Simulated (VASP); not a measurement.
Level of theory: revPBE GGA, VASP's PBE PAW potentials (set 64) (plane waves; VASP). For the first row: Settings: 520 eV cut-off, 9×9×9 Γ-centred mesh, first-order Methfessel-Paxton smearing of 0.10 eV, potentials Hg Te.

```csv
system,energy (eV/atom)
HgTe (zinc blende),-1.5180
Hg atom,-0.0084
Te atom,-0.7868
```

Atoms are spin-polarised in a large box without symmetry, with the spin fixed by Hund's rule, and may not be in the lowest state of each functional; no zero-point energy is added.  Spin-orbit coupling is left out, which shifts such energies by up to tenths of an eV for the heavy elements here.

### Question
What is the cohesive energy per atom of HgTe?

### Answer
The references average (1×(-0.0084) + 1×(-0.7868))/2 = -0.3976 eV, so the cohesive energy is -0.3976 − (-1.5180) = 1.120 eV/atom.
